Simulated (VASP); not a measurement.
Consider the following.

Space group F-43m (No. 216); a = 5.8775 Å, b = 5.8775 Å, c = 5.8775 Å, α = 90.00°, β = 90.00°, γ = 90.00°

```csv
atom,site,symmetry,x,y,z
In,4a,-43m,0.0000,0.0000,0.0000
P,4d,-43m,0.7500,0.7500,0.7500
```
(The calculation used a cell of 2 atoms; values per cell refer to that cell.)

Method: PBEsol GGA, VASP's PBE PAW potentials (set 64) (plane waves; VASP). Settings: 480 eV cut-off, 8×8×8 Γ-centred mesh, Gaussian smearing of 0.050 eV, potentials In_d P.

Each relaxation starts from this cell; other phases were not tried.

### Question
The cell is relaxed at 10 GPa. What happens?

### Answer
The volume per atom goes from 25.38 to 22.63 Å³ (-10.8 %), and the cell becomes a = 5.6573 Å, b = 5.6573 Å, c = 5.6573 Å, α = 90.00°, β = 90.00°, γ = 90.00°, space group F-43m. The gap on the mesh goes from 0.57 to 1.18 eV.

### Question
The cell is relaxed at 30 GPa. What happens?

### Answer
The volume per atom goes from 25.38 to 19.69 Å³ (-22.4 %), and the cell becomes a = 5.4007 Å, b = 5.4007 Å, c = 5.4007 Å, α = 90.00°, β = 90.00°, γ = 90.00°, space group F-43m. The gap on the mesh goes from 0.57 to 1.11 eV.

Failed runs are left out, and for metals the shear rows, which the mesh's noise covers.

The compound is InP in the zinc blende structure.
